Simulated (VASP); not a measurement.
# SnBrCl3 (Pm-3m) in VASP: a series of runs, part 2 of 2

VASP 6.6.1.

### Step 4. Relaxation of cell and atoms, PBE

This run uses another cell than the first one, of 31.19 Å³/atom, 1.297 times its volume.

The input, INCAR:

```
SYSTEM = SnBrCl3
PREC = Normal
ENCUT = 520
EDIFF = 1E-4
ISMEAR = 0
SIGMA = 0.15
LREAL = .FALSE.
LASPH = .TRUE.
NELM = 60
ALGO = Fast
ISIF = 3
LWAVE = .FALSE.
LCHARG = .FALSE.
GGA = PE
IBRION = 2
NSW = 24
EDIFFG = -0.08
```

The input, KPOINTS:

```
Automatic mesh
0
G
  3 3 3
  0 0 0
```

The input, POSCAR:

```
SnBrCl3
1.0
    5.3824904400      0.0000000000      0.0000000000
    0.0000000000      5.3824904400      0.0000000000
    0.0000000000      0.0000000000      5.3824904400
Sn Br Cl
1 1 3
Direct
    0.0000000000      0.0000000000      0.0000000000
    0.5000000000      0.5000000000      0.5000000000
    0.0000000000      0.5000000000      0.5000000000
    0.5000000000      0.0000000000      0.5000000000
    0.5000000000      0.5000000000      0.0000000000
```

Potentials or basis: VASP PAW PBE potentials, release 64 (Sn_d, Br, Cl).

The run is started by

```bash
$ cat potpaw_PBE.64/Sn_d/POTCAR potpaw_PBE.64/Br/POTCAR potpaw_PBE.64/Cl/POTCAR > POTCAR
$ mpirun -np 1 vasp_std > vasp.out
```

OUTCAR:

```text
SYSTEM = SnBrCl3
   PREC = Normal
   ENCUT = 520
   EDIFF = 1E-4
   ISMEAR = 0
   LREAL = .FALSE.
   LASPH = .TRUE.
   NELM = 60
   ISIF = 3
   GGA = PE
   IBRION = 2
   NSW = 24
   EDIFFG = -0.08

 ion  position               nearest neighbor table
   1  0.000  0.000  0.000-
   2  0.500  0.500  0.500-   3 2.69   4 2.69   5 2.69   5 2.69   4 2.69   3 2.69
   3  0.000  0.500  0.500-   2 2.69   2 2.69
   4  0.500  0.000  0.500-   2 2.69   2 2.69
   5  0.500  0.500  0.000-   2 2.69   2 2.69

  LATTYP: Found a simple cubic cell.
 ALAT       =     5.3824904400

  Lattice vectors:

 A1 = (   5.3824904400,   0.0000000000,   0.0000000000)
 A2 = (   0.0000000000,   5.3824904400,   0.0000000000)
 A3 = (   0.0000000000,   0.0000000000,   5.3824904400)

Analysis of symmetry for initial positions (statically):
=====================================================================
 Subroutine PRICEL returns:
 Original cell was already a primitive cell.

 Routine SETGRP: Setting up the symmetry group for a
 simple cubic supercell.

 Subroutine GETGRP returns: Found 48 space group operations
 (whereof 48 operations were pure point group operations)
 out of a pool of 48 trial point group operations.

The static configuration has the point symmetry O_h .

Analysis of symmetry for dynamics (positions and initial velocities):
=====================================================================
 Subroutine PRICEL returns:
 Original cell was already a primitive cell.

 Routine SETGRP: Setting up the symmetry group for a
 simple cubic supercell.
[... 164 lines left out ...]
      0.00000      0.00000      0.00000         0.000000      0.000000      0.000000
      2.69125      2.69125      2.69125         0.000000      0.000000      0.000000
      0.00000      2.69125      2.69125         0.000000      0.000000      0.000000
      2.69125      0.00000      2.69125         0.000000      0.000000      0.000000
      2.69125      2.69125      0.00000         0.000000      0.000000      0.000000
 -----------------------------------------------------------------------------------
    total drift:                                0.000000      0.000000     -0.000000

  FREE ENERGIE OF THE ION-ELECTRON SYSTEM (eV)
  ---------------------------------------------------
  free  energy   TOTEN  =       -10.2567058789 eV

  energy  without entropy=      -10.2513058873  energy(sigma->0) =      -10.25400588

--------------------------------------- Ionic step        2  -------------------------------------------

 number of electron      42.0000099 magnetization

 Free energy of the ion-electron system (eV)
  ---------------------------------------------------
  ext. energy  EPLUGINS =         0.00000000
  ---------------------------------------------------
  free energy    TOTEN  =       -10.25989256 eV

  energy without entropy =      -10.25469466  energy(sigma->0) =      -10.25729361

 E-fermi :   2.2849     XC(G=0):  -8.1911

 val. band max:        2.0313125750   @ k =   0.3333   0.3333   0.0000
 cond. band min:       2.5357827831   @ k =   0.3333   0.0000   0.0000
 fundamental gap:      0.5044702081
 Fermi energy:         2.2848789935

 k-point     1 :       0.0000    0.0000    0.0000
  band No.  band energies     occupation
      1     -21.4790      2.00000
      2     -21.4790      2.00000
      3     -21.4755      2.00000
      4     -21.4755      2.00000
      5     -21.4755      2.00000
      6     -13.8557      2.00000
[... 101 lines left out ...]
     24       3.1887      0.00000
     25       3.1887      0.00000

------------------------ aborting loop because EDIFF is reached ----------------------------------------

  FORCE on cell =-STRESS in cart. coord.  units (eV):
  Direction    XX          YY          ZZ          XY          YZ          ZX
  --------------------------------------------------------------------------------------
  -------------------------------------------------------------------------------------
  Total        0.0069674      0.0069674      0.0069674     -0.0000000     -0.0000000      0.0000000
  in kB        0.0725173      0.0725173      0.0725173     -0.0000000     -0.0000000      0.0000000
  external PRESSURE =       0.0725173 kB  Pullay stress =       0.0000000 kB

 VOLUME and BASIS-vectors are now :
 -----------------------------------------------------------------------------
  energy-cutoff  :      520.00
  volume of cell :      153.94
      direct lattice vectors                 reciprocal lattice vectors
     5.359366104  0.000000000  0.000000000     0.186589231 -0.000000000  0.000000000
     0.000000000  5.359366104  0.000000000    -0.000000000  0.186589231  0.000000000
    -0.000000000 -0.000000000  5.359366104    -0.000000000 -0.000000000  0.186589231

 POSITION                                       TOTAL-FORCE (eV/Angst)
 -----------------------------------------------------------------------------------
      0.00000      0.00000      0.00000         0.000000      0.000000      0.000000
      2.67968      2.67968      2.67968        -0.000000     -0.000000      0.000000
     -0.00000      2.67968      2.67968        -0.000000     -0.000000      0.000000
      2.67968     -0.00000      2.67968        -0.000000     -0.000000      0.000000
      2.67968      2.67968      0.00000         0.000000      0.000000      0.000000
 -----------------------------------------------------------------------------------
    total drift:                                0.000000      0.000000     -0.000000

  FREE ENERGIE OF THE ION-ELECTRON SYSTEM (eV)
  ---------------------------------------------------
  free  energy   TOTEN  =       -10.2598925551 eV

  energy  without entropy=      -10.2546946581  energy(sigma->0) =      -10.25729361

 reached required accuracy - stopping structural energy minimisation
```

OSZICAR:

```text
N       E                     dE             d eps       ncg     rms          rms(c)
DAV:   1     0.410332091359E+03    0.41033E+03   -0.18621E+04   200   0.166E+03
DAV:   2     0.468924182571E+02   -0.36344E+03   -0.35653E+03   240   0.394E+02
DAV:   3    -0.999119354050E+01   -0.56884E+02   -0.55287E+02   264   0.151E+02
[... 14 lines left out ...]
RMM:   2    -0.102690445536E+02    0.48949E-01   -0.94858E-02   213   0.228E+00    0.613E-01
RMM:   3    -0.102613823961E+02    0.76622E-02   -0.18299E-02   226   0.120E+00    0.327E-01
RMM:   4    -0.102598400369E+02    0.15424E-02   -0.98014E-03   221   0.779E-01    0.175E-01
RMM:   5    -0.102598657545E+02   -0.25718E-04   -0.17978E-03   239   0.289E-01    0.501E-02
RMM:   6    -0.102598925551E+02   -0.26801E-04   -0.42912E-04   144   0.147E-01
   2 F= -.10259893E+02 E0= -.10257294E+02  d E =-.318668E-02
```

Wall time 10 s (1 thread of AMD EPYC 9R45 (Zen 5), shared host); peak memory 0.14 GiB.

Results:

| Property | Result |
| --- | --- |
| Free energy | -10.2599 eV |
| Relaxed volume | 30.79 Å³/atom |
| Relaxed cell | a = 5.359 Å, b = 5.359 Å, c = 5.359 Å, α = 90.00°, β = 90.00°, γ = 90.00° |
| Space group after relaxing (to 0.05 Å) | Pm-3m (No. 221) |
| Energy gained by relaxing | 0.6 meV/atom |
| Ionic steps | 2 |
| Pressure after relaxing | 0.0 GPa |
| Band gap on the k mesh | none (metal or under the smearing width) |

Step by step:
```tsv
step	energy change (eV)	largest force (eV/Å)	pressure (GPa)	volume (Å³)
1	0.0000	0.0000	-0.46	155.94
2	-0.0032	0.0000	0.01	153.94
```

Final structure:
```cif
data_structure
_symmetry_space_group_name_H-M 'P 1'
_symmetry_Int_Tables_number 1
_cell_length_a 5.3594
_cell_length_b 5.3594
_cell_length_c 5.3594
_cell_angle_alpha 90.000
_cell_angle_beta 90.000
_cell_angle_gamma 90.000
_cell_volume 153.94
loop_
_atom_site_label
_atom_site_type_symbol
_atom_site_fract_x
_atom_site_fract_y
_atom_site_fract_z
_atom_site_occupancy
Sn1 Sn 0.00000 0.00000 0.00000 1
Br1 Br 0.50000 0.50000 0.50000 1
Cl1 Cl 0.00000 0.50000 0.50000 1
Cl2 Cl 0.50000 0.00000 0.50000 1
Cl3 Cl 0.50000 0.50000 0.00000 1
```

Caveat: the k mesh is coarse (spacing up to 0.39 Å⁻¹), so the values aren't converged; the relaxation stopped at a loose force limit of 0.08 eV/Å, so its end isn't a converged minimum.

### Step 5. Relaxation of cell and atoms, PBE

This run uses another cell than the first one, of 31.47 Å³/atom, 1.308 times its volume.

INCAR is that of step 4.

KPOINTS is that of step 4.

The input, POSCAR:

```
SnBrCl3
1.0
    5.3985508500      0.0000000000      0.0000000000
    0.0000000000      5.3985508500      0.0000000000
    0.0000000000      0.0000000000      5.3985508500
Sn Br Cl
1 1 3
Direct
    0.5000000000      0.5000000000      0.5000000000
    0.0000000000      0.0000000000      0.0000000000
    0.0000000000      0.5000000000      0.5000000000
    0.5000000000      0.0000000000      0.5000000000
    0.5000000000      0.5000000000      0.0000000000
```

Potentials or basis: VASP PAW PBE potentials, release 64 (Sn_d, Br, Cl).

The run is started by

```bash
$ cat potpaw_PBE.64/Sn_d/POTCAR potpaw_PBE.64/Br/POTCAR potpaw_PBE.64/Cl/POTCAR > POTCAR
$ mpirun -np 1 vasp_std > vasp.out
```

OUTCAR:

```text
SYSTEM = SnBrCl3
   PREC = Normal
   ENCUT = 520
   EDIFF = 1E-4
   ISMEAR = 0
   LREAL = .FALSE.
   LASPH = .TRUE.
   NELM = 60
   ISIF = 3
   GGA = PE
   IBRION = 2
   NSW = 24
   EDIFFG = -0.08

 ion  position               nearest neighbor table
   1  0.500  0.500  0.500-   3 2.70   4 2.70   5 2.70   5 2.70   4 2.70   3 2.70
   2  0.000  0.000  0.000-
   3  0.000  0.500  0.500-   1 2.70   1 2.70
   4  0.500  0.000  0.500-   1 2.70   1 2.70
   5  0.500  0.500  0.000-   1 2.70   1 2.70

  LATTYP: Found a simple cubic cell.
 ALAT       =     5.3985508500

  Lattice vectors:

 A1 = (   5.3985508500,   0.0000000000,   0.0000000000)
 A2 = (   0.0000000000,   5.3985508500,   0.0000000000)
 A3 = (   0.0000000000,   0.0000000000,   5.3985508500)

Analysis of symmetry for initial positions (statically):
=====================================================================
 Subroutine PRICEL returns:
 Original cell was already a primitive cell.

 Routine SETGRP: Setting up the symmetry group for a
 simple cubic supercell.

 Subroutine GETGRP returns: Found 48 space group operations
 (whereof 48 operations were pure point group operations)
 out of a pool of 48 trial point group operations.

The static configuration has the point symmetry O_h .

Analysis of symmetry for dynamics (positions and initial velocities):
=====================================================================
 Subroutine PRICEL returns:
 Original cell was already a primitive cell.

 Routine SETGRP: Setting up the symmetry group for a
 simple cubic supercell.

 Subroutine GETGRP returns: Found 48 space group operations
 (whereof 48 operations were pure point group operations)
 out of a pool of 48 trial point group operations.

The dynamic configuration has the point symmetry O_h .

 Subroutine INISYM returns: Found 48 space group operations
 (whereof 48 operations are pure point group operations),
 and found     1 'primitive' translations

[... 91 lines left out ...]
   NUPDOWN=      -1.0000    fix difference up-down
   EMIN   =  10.00;   EMAX   =-10.00  energy-range for DOS
   EFERMI =   0.00;   METHOD = LEGACY
   ISMEAR =     0;   SIGMA  =   0.15  broadening in eV -4-tet -1-fermi 0-gaus
   EFERMI_NEDOS =   21; number of points for ismear=-14 and -15
   IALGO  =     68    algorithm
   IMIX   =      4    mixing-type and parameters
     AMIX     =   0.40;   BMIX     =  1.00
     AMIX_MAG =   1.60;   BMIX_MAG =  1.00
  volume/ion in A,a.u.               =      31.47       212.35
  Fermi-wavevector in a.u.,A,eV,Ry     =   1.054097  1.991955 15.117723  1.111121
  Thomas-Fermi vector in A             =   2.189244
   LORBIT       =      0    0 simple, 1 ext, 2 COOP (PROOUT), +10 PAW based schemes
   GGA     = PE    functional components
   LHFCALC =     F    Hartree Fock is set to
   AEXX    =    0.0000 exact exchange contribution
   IVDW    =     0    specifies the selected vdW correction
   LEPSILON=     F    determine dielectric tensor
   LRPA    =     F    only Hartree local field effects (RPA)
 conjugate gradient relaxation of ions
 non-spin polarized calculation
 RMM-DIIS sequential band-by-band and
 Gauss-broadening in eV      SIGMA  =   0.15
  energy-cutoff  :      520.00
  volume of cell :      157.34
 maximum number of plane-waves:      4254
   NGX = 21   NGY = 21   NGZ = 21

--------------------------------------- Ionic step        1  -------------------------------------------

 number of electron      42.0000047 magnetization

 Free energy of the ion-electron system (eV)
  ---------------------------------------------------
  ext. energy  EPLUGINS =         0.00000000
  ---------------------------------------------------
  free energy    TOTEN  =       -12.73652286 eV

  energy without entropy =      -12.58490767  energy(sigma->0) =      -12.66071526

------------------------ aborting loop because EDIFF is reached ----------------------------------------

  FORCE on cell =-STRESS in cart. coord.  units (eV):
  Direction    XX          YY          ZZ          XY          YZ          ZX
  --------------------------------------------------------------------------------------
  -------------------------------------------------------------------------------------
  Total       -1.6639578     -1.6639578     -1.6639578      0.0000000     -0.0000000      0.0000000
  in kB      -16.9442093    -16.9442093    -16.9442093      0.0000000     -0.0000000      0.0000000
  external PRESSURE =     -16.9442093 kB  Pullay stress =       0.0000000 kB
[... 104 lines left out ...]
--------------------------------------- Ionic step        4  -------------------------------------------

 number of electron      42.0000048 magnetization

 Free energy of the ion-electron system (eV)
  ---------------------------------------------------
  ext. energy  EPLUGINS =         0.00000000
  ---------------------------------------------------
  free energy    TOTEN  =       -12.80342454 eV

  energy without entropy =      -12.66050264  energy(sigma->0) =      -12.73196359

 E-fermi :   0.9297     XC(G=0):  -8.3407

 val. band max:        0.9139146178   @ k =   0.3333   0.3333   0.3333
 cond. band min:       0.9348124398   @ k =   0.3333   0.3333   0.0000
 fundamental gap:      0.0208978219
 Fermi energy:         0.9296622922

 k-point     1 :       0.0000    0.0000    0.0000
  band No.  band energies     occupation
      1     -20.5213      2.00000
      2     -20.5213      2.00000
      3     -20.4336      2.00000
      4     -20.4336      2.00000
      5     -20.4336      2.00000
      6     -13.9629      2.00000
[... 133 lines left out ...]
  FREE ENERGIE OF THE ION-ELECTRON SYSTEM (eV)
  ---------------------------------------------------
  free  energy   TOTEN  =       -12.8034245390 eV

  energy  without entropy=      -12.6605026441  energy(sigma->0) =      -12.73196359

 reached required accuracy - stopping structural energy minimisation
```

OSZICAR:

```text
N       E                     dE             d eps       ncg     rms          rms(c)
DAV:   1     0.402210490827E+03    0.40221E+03   -0.19363E+04   200   0.170E+03
DAV:   2     0.400345828519E+02   -0.36218E+03   -0.35639E+03   232   0.384E+02
DAV:   3    -0.118843999296E+02   -0.51919E+02   -0.50926E+02   245   0.146E+02
[... 32 lines left out ...]
RMM:   3    -0.128199402616E+02    0.63832E-01   -0.50681E-02   222   0.128E+00    0.747E-01
RMM:   4    -0.128033027091E+02    0.16638E-01   -0.59500E-02   213   0.188E+00    0.299E-01
RMM:   5    -0.128034096071E+02   -0.10690E-03   -0.75270E-03   255   0.613E-01    0.171E-01
RMM:   6    -0.128034432389E+02   -0.33632E-04   -0.13165E-03   240   0.301E-01    0.668E-02
RMM:   7    -0.128034245390E+02    0.18700E-04   -0.45052E-04   164   0.168E-01
   4 F= -.12803425E+02 E0= -.12731964E+02  d E =-.669017E-01
```

Wall time 19 s (1 thread of AMD EPYC 9R45 (Zen 5), shared host); peak memory 0.15 GiB.

Results:

```yaml
Free_energy: -12.8034 eV
Relaxed_volume: 29.04 Å³/atom
Relaxed_cell: a = 5.256 Å, b = 5.256 Å, c = 5.256 Å, α = 90.00°, β = 90.00°, γ = 90.00°
Space_group_after_relaxing_to_0.05_Å: Pm-3m (No. 221)
Energy_gained_by_relaxing: 13.4 meV/atom
Ionic_steps: 4
Pressure_after_relaxing: 0.1 GPa
Band_gap_on_the_k_mesh: none (metal or under the smearing width)
```

Step by step:
```csv
step,energy change (eV),largest force (eV/Å),pressure (GPa),volume (Å³)
1,0.0000,0.0000,-1.69,157.34
2,-0.0577,0.0000,-0.50,149.88
3,-0.0634,0.0000,-0.54,148.31
4,-0.0669,0.0000,0.07,145.20
```

Final structure:
```yaml
crystal:
  lattice:
    - [5.25600, 0.00000, 0.00000]
    - [0.00000, 5.25600, 0.00000]
    - [0.00000, 0.00000, 5.25600]
  atoms:
    - { symbol: Sn, position: [0.50000, 0.50000, 0.50000] }
    - { symbol: Br, position: [0.00000, 0.00000, 0.00000] }
    - { symbol: Cl, position: [0.00000, 0.50000, 0.50000] }
    - { symbol: Cl, position: [0.50000, 0.00000, 0.50000] }
    - { symbol: Cl, position: [0.50000, 0.50000, 0.00000] }
```

Caveat: the k mesh is coarse (spacing up to 0.39 Å⁻¹), so the values aren't converged; the relaxation stopped at a loose force limit of 0.08 eV/Å, so its end isn't a converged minimum.

### Step 6. Relaxation of cell and atoms, PBE

This run uses another cell than the first one, of 25.53 Å³/atom, 1.061 times its volume.

INCAR is that of step 5.

KPOINTS is that of step 5.

The input, POSCAR:

```
SnBrCl3
1.0
    5.0408454500      0.0000000000      0.0000000000
    0.0000000000      5.0408454500      0.0000000000
    0.0000000000      0.0000000000      5.0232557500
Sn Br Cl
1 1 3
Direct
    0.5000000000      0.5000000000      0.0000000000
    0.0000000000      0.0000000000      0.5000000000
    0.5000000000      0.5000000000      0.5000000000
    0.5000000000      0.0000000000      0.0000000000
    0.0000000000      0.5000000000      0.0000000000
```

Potentials or basis: VASP PAW PBE potentials, release 64 (Sn_d, Br, Cl).

The run is started by

```bash
$ cat potpaw_PBE.64/Sn_d/POTCAR potpaw_PBE.64/Br/POTCAR potpaw_PBE.64/Cl/POTCAR > POTCAR
$ mpirun -np 1 vasp_std > vasp.out
```

It took 14 s on 1 thread of AMD EPYC 9R45 (Zen 5), shared host; peak memory 0.14 GiB.

It converged, with:

```
Free energy                            : -12.7912 eV
Relaxed volume                         : 28.70 Å³/atom
Relaxed cell                           : a = 5.238 Å, b = 5.238 Å, c = 5.231 Å, α = 90.00°, β = 90.00°, γ = 90.00°
Space group after relaxing (to 0.05 Å) : Pm-3m (No. 221)
Energy gained by relaxing              : 46.8 meV/atom
Ionic steps                            : 2
Pressure after relaxing                : 0.4 GPa
Band gap on the k mesh                 : none (metal or under the smearing width)
```

Step by step:
```tsv
step	energy change (eV)	largest force (eV/Å)	pressure (GPa)	volume (Å³)
1	0.0000	0.0000	5.18	127.64
2	-0.2339	0.0000	0.40	143.51
```

Final structure:
```yaml
crystal:
  lattice:
    - [5.23766, 0.00000, 0.00000]
    - [0.00000, 5.23766, 0.00000]
    - [0.00000, 0.00000, 5.23119]
  atoms:
    - { symbol: Sn, position: [0.50000, 0.50000, 0.00000] }
    - { symbol: Br, position: [0.00000, 0.00000, 0.50000] }
    - { symbol: Cl, position: [0.50000, 0.50000, 0.50000] }
    - { symbol: Cl, position: [0.50000, 0.00000, 0.00000] }
    - { symbol: Cl, position: [0.00000, 0.50000, 0.00000] }
```

Levels at points of the mesh, in eV from the Fermi level:
| k point | band 18 | band 19 | band 20 | band 21 | band 22 | band 23 | band 24 | band 25 |
| --- | --- | --- | --- | --- | --- | --- | --- | --- |
| (0.00, 0.00, 0.00) | -1.70 | -1.69 | 0.02 | 0.02 | 0.02 | 6.66 | 7.36 | 7.41 |

Caveat: the k mesh is coarse (spacing up to 0.42 Å⁻¹), so the values aren't converged; the relaxation stopped at a loose force limit of 0.08 eV/Å, so its end isn't a converged minimum.
